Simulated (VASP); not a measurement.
Computed with PBE GGA with D3 dispersion (Becke-Johnson damping), VASP's PBE PAW potentials (set 64) (plane waves; VASP).

A VASP calculation is set up with these files.

KPOINTS_OPT:
```
k-points along high-symmetry lines
15
Line-mode
Reciprocal
  0.000000   0.000000   0.000000 ! GAMMA
  0.500000   0.000000   0.000000 ! M

  0.500000   0.000000   0.000000 ! M
  0.333333   0.333333   0.000000 ! K

  0.333333   0.333333   0.000000 ! K
  0.000000   0.000000   0.000000 ! GAMMA
```

**POSCAR**
```
SnS2 monolayer
1
    3.6669254123     0.0000000000     0.0000000000
   -1.8334627062     3.1756508564     0.0000000000
    0.0000000000     0.0000000000    18.7754687444
S Sn
2 1
Direct
  0.6666670000   0.3333330000   0.4210207179
  0.3333330000   0.6666670000   0.5789792821
  0.0000000000   0.0000000000   0.5000000000
```

**INCAR**
```
SYSTEM = SnS2 monolayer
PREC = Accurate
ENCUT = 400
EDIFF = 1E-6
NELM = 100
ALGO = Normal
LREAL = .FALSE.
LASPH = .TRUE.
ISMEAR = 0
SIGMA = 0.05
GGA = PE
IVDW = 12
LMAXMIX = 4
LWAVE = .FALSE.
LCHARG = .FALSE.
LDIPOL = .TRUE.
IDIPOL = 3
DIPOL = 0.5 0.5 0.5
LVHAR = .TRUE.
LORBIT = 11
ISIF = 2
ISYM = 0
EFIELD = 0.1
```

File KPOINTS:
```
Automatic
0
gamma
12 12 1
```

POTCAR, in this order: S Sn_d (PBE.64 set). Program: vasp_std.

Output of the run:

### OSZICAR
```
       N       E                     dE             d eps       ncg     rms          rms(c)
DAV:   1     0.175678785999E+03    0.17568E+03   -0.10472E+04  2964   0.107E+03
DAV:   2     0.527385030016E+01   -0.17040E+03   -0.16749E+03  3397   0.256E+02
DAV:   3    -0.132314563654E+02   -0.18505E+02   -0.18473E+02  3088   0.101E+02
DAV:   4    -0.137258225614E+02   -0.49437E+00   -0.49411E+00  3771   0.193E+01
DAV:   5    -0.137372920332E+02   -0.11469E-01   -0.11469E-01  3793   0.267E+00    0.842E+00
DAV:   6    -0.132350023181E+02    0.50229E+00   -0.13030E+00  3937   0.126E+01    0.610E+00
DAV:   7    -0.132200219610E+02    0.14980E-01   -0.48611E-01  3378   0.494E+00    0.100E+00
DAV:   8    -0.132091495480E+02    0.10872E-01   -0.70463E-02  3580   0.284E+00    0.601E-01
DAV:   9    -0.132095187545E+02   -0.36921E-03   -0.48384E-03  3448   0.491E-01    0.151E-01
DAV:  10    -0.132095520129E+02   -0.33258E-04   -0.58743E-04  3951   0.256E-01    0.790E-02
DAV:  11    -0.132096012268E+02   -0.49214E-04   -0.10606E-04  3432   0.733E-02    0.253E-02
DAV:  12    -0.132096240456E+02   -0.22819E-04   -0.12877E-05  4247   0.312E-02    0.196E-02
DAV:  13    -0.132096660551E+02   -0.42010E-04   -0.12648E-05  3336   0.218E-02    0.589E-03
DAV:  14    -0.132096816582E+02   -0.15603E-04   -0.17535E-06  3079   0.788E-03    0.488E-03
DAV:  15    -0.132097085500E+02   -0.26892E-04   -0.27477E-06  2731   0.698E-03    0.396E-03
DAV:  16    -0.132097310911E+02   -0.22541E-04   -0.39269E-06  2854   0.670E-03    0.341E-03
DAV:  17    -0.132097353289E+02   -0.42378E-05   -0.32940E-07  3008   0.333E-03    0.396E-03
DAV:  18    -0.132097425974E+02   -0.72685E-05   -0.24586E-07  2686   0.235E-03    0.191E-03
DAV:  19    -0.132097443135E+02   -0.17161E-05   -0.46560E-08  2582   0.146E-03    0.141E-03
DAV:  20    -0.132097480869E+02   -0.37734E-05   -0.11345E-07  2510   0.124E-03    0.180E-03
DAV:  21    -0.132097494181E+02   -0.13312E-05   -0.35711E-08  2766   0.878E-04    0.349E-04
DAV:  22    -0.132097500039E+02   -0.58576E-06   -0.94180E-09  2348   0.489E-04
   1 F= -.13905867E+02 E0= -.13905867E+02  d E =-.272427E-13
       N       E                     dE             ncg
```

OUTCAR:
```
------------------------ aborting loop because EDIFF is reached ----------------------------------------
 Edisp (eV)   -0.69612
  FORCE on cell =-STRESS in cart. coord.  units (eV):
  Direction    XX          YY          ZZ          XY          YZ          ZX
  --------------------------------------------------------------------------------------
  Total      -0.09626    -0.09627    -0.03527    -0.00001    -0.00001     0.00002
  in kB      -0.70537    -0.70549    -0.25848    -0.00008    -0.00010     0.00017
  external pressure =       -0.56 kB  Pullay stress =        0.00 kB
  volume of cell :      218.64
      direct lattice vectors                 reciprocal lattice vectors
     3.666925412  0.000000000  0.000000000     0.272708029  0.157448039  0.000000000
    -1.833462706  3.175650856  0.000000000     0.000000000  0.314896078  0.000000000
     0.000000000  0.000000000 18.775468744     0.000000000  0.000000000  0.053260987
  FREE ENERGIE OF THE ION-ELECTRON SYSTEM (eV)
  ---------------------------------------------------
  free  energy   TOTEN  =       -13.9058672761 eV

  energy  without entropy=      -13.9058672761  energy(sigma->0) =      -13.90586728

 total charge

# of ion       s       p       d       tot
------------------------------------------
    1        1.365   2.331   0.000   3.696
    2        1.364   2.335   0.000   3.698
    3        1.018   1.026  10.138  12.183
--------------------------------------------------
tot          3.746   5.692  10.138  19.577
```
(Selected blocks of OUTCAR.)

The cell holds a wide vacuum, so values per volume refer to the whole cell. The sign of EFIELD follows VASP, where electrons move along the field's direction.

The cell is a sheet with vacuum, built from a generated structure.
